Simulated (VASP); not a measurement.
# SrPt2 (Fd-3m) in VASP: notebook, part 2 of 2

VASP 6.6.1. Earlier steps stand in the parts before.

## 3. Single point, PBEsol

The input, INCAR:

```
SYSTEM = SrPt2
  PREC = Accurate
  ENCUT = 500
  EDIFF = 1E-6
  ISMEAR = 0
  SIGMA = 0.0384
  LREAL = .FALSE.
  LASPH = .TRUE.
  NELM = 120
  ALGO = Normal
  ISIF = 2
  LWAVE = .FALSE.
  LCHARG = .TRUE.
  GGA = PS
  LELF = .TRUE.
  LVHAR = .TRUE.
  NBANDS = 39
  ISYM = 0
  GGA_COMPAT = .FALSE.
```

The input, KPOINTS:

```
Automatic mesh
0
G
  4 4 4
  0 0 0
```

The input, POSCAR:

```
SrPt2
1.0
    0.0000000000      3.8883820000      3.8883820000
    3.8883820000      0.0000000000      3.8883820000
    3.8883820000      3.8883820000      0.0000000000
Pt Sr
4 2
Direct
    0.6250000000      0.6250000000      0.6250000000
    0.1250000000      0.6250000000      0.6250000000
    0.6250000000      0.6250000000      0.1250000000
    0.6250000000      0.1250000000      0.6250000000
    0.0000000000      0.0000000000      0.0000000000
    0.2500000000      0.2500000000      0.2500000000
```

Potentials or basis: VASP PAW PBE potentials, release 64 (Pt, Sr_sv).

Launch:

```sh
> cat potpaw_PBE.64/Pt/POTCAR potpaw_PBE.64/Sr_sv/POTCAR > POTCAR
> mpirun -np 1 vasp_std > vasp.out
```

OUTCAR:

```text
SYSTEM = SrPt2
   PREC = Accurate
   ENCUT = 500
   EDIFF = 1E-6
   ISMEAR = 0
   LREAL = .FALSE.
   LASPH = .TRUE.
   NELM = 120
   ISIF = 2
   GGA = PS
   ISYM = 0

 ion  position               nearest neighbor table
   1  0.625  0.625  0.625-   2 2.75   3 2.75   4 2.75   3 2.75   4 2.75   2 2.75   6 3.22   5 3.22
                             6 3.22   5 3.22   6 3.22   5 3.22
   2  0.125  0.625  0.625-   1 2.75   3 2.75   4 2.75   1 2.75   3 2.75   4 2.75   5 3.22   6 3.22
                             5 3.22   5 3.22   6 3.22   6 3.22
   3  0.625  0.625  0.125-   1 2.75   1 2.75   2 2.75   4 2.75   4 2.75   2 2.75   6 3.22   5 3.22
                             6 3.22   5 3.22   6 3.22   5 3.22
   4  0.625  0.125  0.625-   1 2.75   3 2.75   1 2.75   2 2.75   3 2.75   2 2.75   5 3.22   6 3.22
                             5 3.22   6 3.22   6 3.22   5 3.22
   5  0.000  0.000  0.000-   1 3.22   3 3.22   4 3.22   1 3.22   2 3.22   3 3.22   1 3.22   2 3.22
                             4 3.22   2 3.22   3 3.22   4 3.22   6 3.37   6 3.37   6 3.37   6 3.37
   6  0.250  0.250  0.250-   2 3.22   3 3.22   4 3.22   1 3.22   2 3.22   4 3.22   1 3.22   2 3.22
                             3 3.22   1 3.22   3 3.22   4 3.22   5 3.37   5 3.37   5 3.37   5 3.37

IMPORTANT INFORMATION: All symmetrisations will be switched off!
[... 161 lines left out ...]
      1     -27.5904      2.00000
      2     -27.4019      2.00000
      3      -9.9415      2.00000
      4      -9.9415      2.00000
      5      -9.9415      2.00000
      6      -9.4507      2.00000
[... 997 lines left out ...]
     38      12.0048      0.00000
     39      13.0437      0.00000

 [... further k-points ...]

------------------------ aborting loop because EDIFF is reached ----------------------------------------

  FORCE on cell =-STRESS in cart. coord.  units (eV):
  Direction    XX          YY          ZZ          XY          YZ          ZX
  --------------------------------------------------------------------------------------
  -------------------------------------------------------------------------------------
  Total       -0.8990687     -0.8990666     -0.8990676      0.0000143     -0.0001304     -0.0004495
  in kB      -12.2508631    -12.2508350    -12.2508486      0.0001949     -0.0017770     -0.0061244
  external PRESSURE =     -12.2508489 kB  Pullay stress =       0.0000000 kB

 VOLUME and BASIS-vectors are now :
 -----------------------------------------------------------------------------
  energy-cutoff  :      500.00
  volume of cell :      117.58
      direct lattice vectors                 reciprocal lattice vectors
     0.000000000  3.888382000  3.888382000    -0.128588189  0.128588189  0.128588189
     3.888382000  0.000000000  3.888382000     0.128588189 -0.128588189  0.128588189
     3.888382000  3.888382000  0.000000000     0.128588189  0.128588189 -0.128588189

 POSITION                                       TOTAL-FORCE (eV/Angst)
 -----------------------------------------------------------------------------------
      4.86048      4.86048      4.86048        -0.000001      0.000002      0.000001
      4.86048      2.91629      2.91629         0.000001     -0.000001     -0.000001
      2.91629      2.91629      4.86048         0.000001     -0.000000      0.000002
      2.91629      4.86048      2.91629        -0.000000     -0.000001     -0.000002
      0.00000      0.00000      0.00000        -0.000001     -0.000007     -0.000001
      1.94419      1.94419      1.94419         0.000001      0.000007      0.000001
 -----------------------------------------------------------------------------------
    total drift:                               -0.000003     -0.000001     -0.000000

  FREE ENERGIE OF THE ION-ELECTRON SYSTEM (eV)
  ---------------------------------------------------
  free  energy   TOTEN  =       -36.7107186175 eV

  energy  without entropy=      -36.7056304846  energy(sigma->0) =      -36.70817455
```

OSZICAR:

```text
N       E                     dE             d eps       ncg     rms          rms(c)
DAV:   1     0.354524265923E+03    0.35452E+03   -0.29726E+04  2808   0.144E+03
DAV:   2    -0.191645679280E+02   -0.37369E+03   -0.35515E+03  3081   0.319E+02
DAV:   3    -0.389679608534E+02   -0.19803E+02   -0.19367E+02  4215   0.597E+01
DAV:   4    -0.396549098717E+02   -0.68695E+00   -0.68537E+00  3993   0.951E+00
DAV:   5    -0.396653099759E+02   -0.10400E-01   -0.10400E-01  3729   0.112E+00    0.486E+01
DAV:   6    -0.371671281123E+02    0.24982E+01   -0.14036E+01  3168   0.188E+01    0.134E+01
DAV:   7    -0.367876471814E+02    0.37948E+00   -0.16549E+00  3141   0.657E+00    0.107E+01
DAV:   8    -0.367195294857E+02    0.68118E-01   -0.16880E-01  3819   0.195E+00    0.294E+00
DAV:   9    -0.367108491793E+02    0.86803E-02   -0.31326E-02  3705   0.870E-01    0.649E-01
DAV:  10    -0.367106745576E+02    0.17462E-03   -0.29993E-03  3257   0.275E-01    0.123E-01
DAV:  11    -0.367107349820E+02   -0.60424E-04   -0.34338E-04  3337   0.131E-01    0.108E-01
DAV:  12    -0.367107196196E+02    0.15362E-04   -0.72004E-05  3423   0.685E-02    0.662E-02
DAV:  13    -0.367107185444E+02    0.10752E-05   -0.86020E-06  3484   0.142E-02    0.118E-02
DAV:  14    -0.367107186175E+02   -0.73073E-07   -0.62127E-07  2048   0.504E-03
   1 F= -.36710719E+02 E0= -.36708175E+02  d E =-.508813E-02
```

stdout:

```text
POSCAR found type information on POSCAR PtSr
 POSCAR found :  2 types and       6 ions
 scaLAPACK will be used
 -----------------------------------------------------------------------------
|                                                                             |
|                                                                             |
|     You enforced a specific xc type in the INCAR file but a different       |
|     I HOPE YOU KNOW WHAT YOU ARE DOING!                                     |
|                                                                             |
 -----------------------------------------------------------------------------

 LDA part: xc-table for (Slater+PW92), standard interpolation
 POSCAR, INCAR and KPOINTS ok, starting setup
 FFT: planning ... GRIDC
 FFT: planning ... GRID_SOFT
 FFT: planning ... GRID
 WAVECAR not read
 entering main loop
```

Run time: 2.7 min. Hardware: 1 thread of Intel Xeon 8481C, shared host; peak memory 0.32 GiB.

Results:

```
Free energy            : -36.7107 eV
Pressure               : -1.2 GPa
Band gap on the k mesh : zero (bands 30 and 31 overlap by 0.86 eV)
```

Levels at points of the mesh, in eV from the Fermi level:
| k point | band 27 | band 28 | band 29 | band 30 | band 31 | band 32 | band 33 | band 34 |
| --- | --- | --- | --- | --- | --- | --- | --- | --- |
| (0.00, 0.00, 0.00) | 0.16 | 0.16 | 0.57 | 0.57 | 0.57 | 0.63 | 0.63 | 0.63 |
| (0.50, 0.00, 0.00) | -1.67 | -1.32 | -1.32 | 0.57 | 1.02 | 1.74 | 1.74 | 2.45 |
| (0.00, 0.50, 0.00) | -1.67 | -1.32 | -1.32 | 0.57 | 1.02 | 1.74 | 1.74 | 2.45 |
| (0.00, 0.00, 0.50) | -1.67 | -1.32 | -1.32 | 0.57 | 1.02 | 1.74 | 1.74 | 2.45 |
| (0.50, 0.50, 0.50) | -1.67 | -1.32 | -1.32 | 0.57 | 1.02 | 1.74 | 1.74 | 2.45 |
| (0.50, 0.50, 0.00) | -1.54 | -1.54 | -1.46 | -1.46 | 0.83 | 0.83 | 2.40 | 2.40 |
| (0.00, 0.50, 0.50) | -1.54 | -1.54 | -1.46 | -1.46 | 0.83 | 0.83 | 2.40 | 2.40 |
| (0.50, 0.00, 0.50) | -1.54 | -1.54 | -1.46 | -1.46 | 0.83 | 0.83 | 2.40 | 2.40 |

Caveat: the PAW data sets were made with another functional, which shifts forces and pressure a little; spin-orbit coupling is left out, which moves the levels of the heavy elements.

## 4. Single point, PBEsol

The input, INCAR:

```
PREC = Accurate
ENCUT = 500
EDIFF = 1E-6
ISMEAR = 0
SIGMA = 0.0384
LREAL = False
LASPH = True
NELM = 120
ALGO = Normal
ISIF = 2
LWAVE = False
LCHARG = False
GGA = PS
ISYM = 0
NBANDS = 39
GGA_COMPAT = False
```

The input, KPOINTS:

```
Automatic mesh
0
Gamma
  4 4 4
```

POSCAR is that of step 3.

Potentials or basis: VASP PAW PBE potentials, release 64 (Pt, Sr_sv).

Launch:

```sh
> cat potpaw_PBE.64/Pt/POTCAR potpaw_PBE.64/Sr_sv/POTCAR > POTCAR
> mpirun -np 1 vasp_std > vasp.out
```

OUTCAR:

```text
PREC = Accurate
   ENCUT = 500
   EDIFF = 1E-6
   ISMEAR = 0
   LREAL = False
   LASPH = True
   NELM = 120
   ISIF = 2
   GGA = PS
   ISYM = 0

 ion  position               nearest neighbor table
   1  0.625  0.625  0.625-   2 2.75   3 2.75   4 2.75   3 2.75   4 2.75   2 2.75   6 3.22   5 3.22
                             6 3.22   5 3.22   6 3.22   5 3.22
   2  0.125  0.625  0.625-   1 2.75   3 2.75   4 2.75   1 2.75   3 2.75   4 2.75   5 3.22   6 3.22
                             5 3.22   5 3.22   6 3.22   6 3.22
   3  0.625  0.625  0.125-   1 2.75   1 2.75   2 2.75   4 2.75   4 2.75   2 2.75   6 3.22   5 3.22
[... 1184 lines left out ...]
  Total       -0.8990687     -0.8990666     -0.8990676      0.0000143     -0.0001304     -0.0004495
  in kB      -12.2508631    -12.2508350    -12.2508486      0.0001949     -0.0017770     -0.0061244
  external PRESSURE =     -12.2508489 kB  Pullay stress =       0.0000000 kB

 VOLUME and BASIS-vectors are now :
 -----------------------------------------------------------------------------
  energy-cutoff  :      500.00
  volume of cell :      117.58
      direct lattice vectors                 reciprocal lattice vectors
     0.000000000  3.888382000  3.888382000    -0.128588189  0.128588189  0.128588189
     3.888382000  0.000000000  3.888382000     0.128588189 -0.128588189  0.128588189
     3.888382000  3.888382000  0.000000000     0.128588189  0.128588189 -0.128588189

 POSITION                                       TOTAL-FORCE (eV/Angst)
 -----------------------------------------------------------------------------------
      4.86048      4.86048      4.86048        -0.000001      0.000002      0.000001
      4.86048      2.91629      2.91629         0.000001     -0.000001     -0.000001
      2.91629      2.91629      4.86048         0.000001     -0.000000      0.000002
      2.91629      4.86048      2.91629        -0.000000     -0.000001     -0.000002
      0.00000      0.00000      0.00000        -0.000001     -0.000007     -0.000001
      1.94419      1.94419      1.94419         0.000001      0.000007      0.000001
 -----------------------------------------------------------------------------------
    total drift:                               -0.000003     -0.000001     -0.000000

  FREE ENERGIE OF THE ION-ELECTRON SYSTEM (eV)
  ---------------------------------------------------
  free  energy   TOTEN  =       -36.7107186175 eV

  energy  without entropy=      -36.7056304846  energy(sigma->0) =      -36.70817455
```

OSZICAR:

```text
N       E                     dE             d eps       ncg     rms          rms(c)
DAV:   1     0.354524265923E+03    0.35452E+03   -0.29726E+04  2808   0.144E+03
DAV:   2    -0.191645679280E+02   -0.37369E+03   -0.35515E+03  3081   0.319E+02
DAV:   3    -0.389679608534E+02   -0.19803E+02   -0.19367E+02  4215   0.597E+01
DAV:   4    -0.396549098717E+02   -0.68695E+00   -0.68537E+00  3993   0.951E+00
DAV:   5    -0.396653099759E+02   -0.10400E-01   -0.10400E-01  3729   0.112E+00    0.486E+01
DAV:   6    -0.371671281123E+02    0.24982E+01   -0.14036E+01  3168   0.188E+01    0.134E+01
DAV:   7    -0.367876471814E+02    0.37948E+00   -0.16549E+00  3141   0.657E+00    0.107E+01
DAV:   8    -0.367195294857E+02    0.68118E-01   -0.16880E-01  3819   0.195E+00    0.294E+00
DAV:   9    -0.367108491793E+02    0.86803E-02   -0.31326E-02  3705   0.870E-01    0.649E-01
DAV:  10    -0.367106745576E+02    0.17462E-03   -0.29993E-03  3257   0.275E-01    0.123E-01
DAV:  11    -0.367107349820E+02   -0.60424E-04   -0.34338E-04  3337   0.131E-01    0.108E-01
DAV:  12    -0.367107196196E+02    0.15362E-04   -0.72004E-05  3423   0.685E-02    0.662E-02
DAV:  13    -0.367107185444E+02    0.10752E-05   -0.86020E-06  3484   0.142E-02    0.118E-02
DAV:  14    -0.367107186175E+02   -0.73073E-07   -0.62127E-07  2048   0.504E-03
   1 F= -.36710719E+02 E0= -.36708175E+02  d E =-.508813E-02
```

stdout:

```text
POSCAR found type information on POSCAR PtSr
 POSCAR found :  2 types and       6 ions
 scaLAPACK will be used
 -----------------------------------------------------------------------------
|                                                                             |
|                                                                             |
|     You enforced a specific xc type in the INCAR file but a different       |
|     I HOPE YOU KNOW WHAT YOU ARE DOING!                                     |
|                                                                             |
 -----------------------------------------------------------------------------

 LDA part: xc-table for (Slater+PW92), standard interpolation
 POSCAR, INCAR and KPOINTS ok, starting setup
 FFT: planning ... GRIDC
 FFT: planning ... GRID_SOFT
 FFT: planning ... GRID
 WAVECAR not read
 entering main loop
```

It took 2.3 min on 1 thread of Intel Xeon 8481C, shared host; peak memory 0.32 GiB.

Results:

```
Free energy            : -36.7107 eV
Pressure               : -1.2 GPa
Band gap on the k mesh : zero (bands 30 and 31 overlap by 0.86 eV)
```

Caveat: the PAW data sets were made with another functional, which shifts forces and pressure a little; spin-orbit coupling is left out, which moves the levels of the heavy elements.
